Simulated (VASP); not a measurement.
Given:

```
MnSb
1.0
    2.10630    -3.64822     0.00000
    2.10630     3.64822     0.00000
    0.00000     0.00000     5.90580
Mn Sb
2 2
Cartesian
  0.00000   0.00000   2.95290
  0.00000   0.00000   0.00000
  2.10630   1.21608   1.47645
  2.10630  -1.21608   4.42935
```
Starting moments (μB, in the order of the record's atoms Mn Mn Sb Sb): 3.6 3.6 0.0 0.0.

These are PBE GGA, VASP's PBE PAW potentials (set 64) (plane waves; VASP 6.6.1) values and carry that method's errors. Settings: 400 eV cut-off, 11×11×7 Γ-centred mesh, first-order Methfessel-Paxton smearing of 0.10 eV, potentials Mn_pv Sb.

The moments were started parallel, and other spin orders were not tried in this run.

Give the stress tensor in GPa (positive for a compressed cell).

```
-5.30   0.00   0.00
 0.00  -5.30   0.00
 0.00   0.00  -6.68
```
The pressure is its mean diagonal, -5.76 GPa.

The compound is MnSb in the NiAs type structure. The cell was not relaxed at this level. The run is one of a series of settings (KPOINTS 11×11×7 Γ-centred mesh against the base run), some of them coarse on purpose.
